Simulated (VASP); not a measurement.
Computed with PBE GGA with D3 dispersion (Becke-Johnson damping), VASP's PBE PAW potentials (set 64) (plane waves; VASP 6.6.1).

VASP ran on this input.

**KPOINTS**
```
k-points along high-symmetry lines
15
Line-mode
Reciprocal
  0.000000   0.000000   0.000000 ! GAMMA
  0.500000   0.000000   0.500000 ! X

  0.500000   0.000000   0.500000 ! X
  0.625000   0.250000   0.625000 ! U

  0.375000   0.375000   0.750000 ! K
  0.000000   0.000000   0.000000 ! GAMMA

  0.000000   0.000000   0.000000 ! GAMMA
  0.500000   0.500000   0.500000 ! L

  0.500000   0.500000   0.500000 ! L
  0.500000   0.250000   0.750000 ! W

  0.500000   0.250000   0.750000 ! W
  0.500000   0.000000   0.500000 ! X
```

**INCAR**
```
ALGO = Normal
EDIFF = 1E-7
ENCUT = 400
GGA = PE
ICHARG = 11
ISMEAR = 0
IVDW = 12
LASPH = .True.
LCHARG = .False.
LMAXMIX = 4
LORBIT = 11
LREAL = .False.
LWAVE = .False.
NELM = 100
PREC = Accurate
SIGMA = 0.05
SYSTEM = Mg2Sn
```

### POSCAR
```
Mg2Sn
4.739710
  0.0000000000   0.7071068224   0.7071068224
  0.7071068224   0.0000000000   0.7071068224
  0.7071068224   0.7071068224   0.0000000000
Sn Mg
1 2
Cartesian
  0.0000000000   0.0000000000   0.0000000000
  0.3535534112   0.3535534112   0.3535534112
  1.0606602336   1.0606602336   1.0606602336
```

POTCAR, in this order: Sn_d Mg (PBE.64 set). Program: vasp_std. Read from the step before: CHGCAR.

The resulting files:

### OUTCAR
```
 ion  position               nearest neighbor table
   1  0.000  0.000  0.000-   2 2.90   3 2.90   3 2.90   3 2.90   3 2.90   2 2.90   2 2.90   2 2.90
  LATTYP: Found a face centered cubic cell.
 ALAT       =     6.7029625542
 Subroutine PRICEL returns:
 Original cell was already a primitive cell.
 Subroutine GETGRP returns: Found 48 space group operations
The static configuration has the point symmetry O_h .
The dynamic configuration has the point symmetry O_h .
 Subroutine INISYM returns: Found 48 space group operations
   k-points           NKPTS =     90   k-points in BZ     NKDIM =     90   number of bands    NBANDS=     13
   number of dos      NEDOS =    301   number of ions     NIONS =      3
   total plane-waves  NPLWV =  32768
   dimension x,y,z NGX =    32 NGY =   32 NGZ =   32
   dimension x,y,z NGXF=    64 NGYF=   64 NGZF=   64
   ions per type =               1   2
   PREC   = accura    normal or accurate (medium, high low for compatibility)
   ISTART =      0    job   : 0-new  1-cont  2-samecut
   ICHARG =     11    charge: 1-file 2-atom 10-const
   ISPIN  =      1    spin polarized calculation?
   LNONCOLLINEAR =      F non collinear calculations
   LSORBIT =      F    spin-orbit coupling
   INIWAV =      1    electr: 0-lowe 1-rand  2-diag
   ENCUT  =  400.0 eV  29.40 Ry    5.42 a.u.   7.73  7.73  7.73*2*pi/ulx,y,z
   NELM   =    100;   NELMIN=  2; NELMDL= -5     # of ELM steps
   EDIFF  = 0.1E-06   stopping-criterion for ELM
   LREAL  =      F    real-space projection
   NLSPLINE    = F    spline interpolate recip. space projectors
   LMAXMIX     =    4 max onsite mixed and CHGCAR
   VOSKOWN=      0    Vosko Wilk Nusair interpolation
   EDIFFG = 0.1E-05   stopping-criterion for IOM
   NSW    =      0    number of steps for IOM
   NBLOCK =      1;   KBLOCK =      1    inner block; outer block
   IBRION =     -1    ionic relax: 0-MD 1-quasi-New 2-CG
   NFREE  =      0    steps in history (QN), initial steepest desc. (CG)
   ISIF   =      2    stress and relaxation
   ISYM   =      2    0-nonsym 1-usesym 2-fastsym
   TEIN   =    0.0    initial temperature
   TEBEG  =    0.0;   TEEND  =   0.0 temperature during run
   SMASS  =  -3.00    Nose mass-parameter (am)
...
```

File OSZICAR:
```
       N       E                     dE             d eps       ncg     rms          rms(c)
DAV:   1     0.811306597081E+02    0.81131E+02   -0.74471E+03  2345   0.122E+03
DAV:   2    -0.212558373389E+00   -0.81343E+02   -0.79348E+02  2405   0.275E+02
DAV:   3    -0.597100000946E+01   -0.57584E+01   -0.55865E+01  2965   0.759E+01
DAV:   4    -0.611710150452E+01   -0.14610E+00   -0.14566E+00  2826   0.132E+01
DAV:   5    -0.612260247789E+01   -0.55010E-02   -0.55006E-02  3190   0.228E+00
DAV:   6    -0.612283343988E+01   -0.23096E-03   -0.23096E-03  3237   0.378E-01
DAV:   7    -0.612283579920E+01   -0.23593E-05   -0.23591E-05  3199   0.381E-02
DAV:   8    -0.612283583745E+01   -0.38247E-07   -0.38309E-07  2924   0.499E-03
   1 F= -.70332491E+01 E0= -.70303125E+01  d E =-.587326E-02
```

**OUTCAR**
```
 val. band max:        4.4531350201   @ k =   0.0357   0.0357   0.0357

 cond. band min:       4.4540063431   @ k =   0.0536   0.0536   0.1071



 k-point     1 :       0.0000    0.0000    0.0000
  band No.  band energies     occupation
      1     -16.5015      2.00000
      2     -16.5015      2.00000
      3     -16.5015      2.00000
      4     -16.4599      2.00000
      5     -16.4599      2.00000
      6      -4.7587      2.00000
      7       4.4720      0.59455
      8       4.4720      0.59453
      9       4.4720      0.59453
     10       6.0368      0.00000
     11       6.6499      0.00000
     12       6.6499      0.00000
     13       6.6499      0.00000

 k-point     2 :       0.0357    0.0000    0.0357
  band No.  band energies     occupation
      1     -16.5015      2.00000
      2     -16.5014      2.00000
      3     -16.5014      2.00000
      4     -16.4599      2.00000
      5     -16.4598      2.00000
      6      -4.7444      2.00000
      7       4.3217      1.99980
      8       4.4048      1.82950
      9       4.4048      1.82950
     10       6.1959      0.00000
     11       6.5708      0.00000
     12       6.7392      0.00000
     13       6.7392      0.00000

 k-point     3 :       0.0714    0.0000    0.0714
  band No.  band energies     occupation
      1     -16.5017      2.00000
      2     -16.5011      2.00000
      3     -16.5011      2.00000
      4     -16.4600      2.00000
      5     -16.4597      2.00000
      6      -4.7016      2.00000
      7       3.9795      2.00000
      8       4.2307      2.00000
      9       4.2307      2.00000
     10       6.3721      0.00000
     11       6.5555      0.00000
     12       6.9788      0.00000
     13       6.9788      0.00000

 k-point     4 :       0.1071    0.0000    0.1071
  band No.  band energies     occupation
      1     -16.5019      2.00000
      2     -16.5007      2.00000
      3     -16.5007      2.00000
      4     -16.4602      2.00000
...
```

The density is held fixed in this step, so its total energy and stress have no physical meaning. Unless said otherwise, spin-orbit coupling is left out, though it shifts the bands of the heavy elements here.

The structure comes from a measured Mg2Sn entry (Fm-3m) of the Crystallography Open Database, whose conditions weren't checked. It was relaxed first.
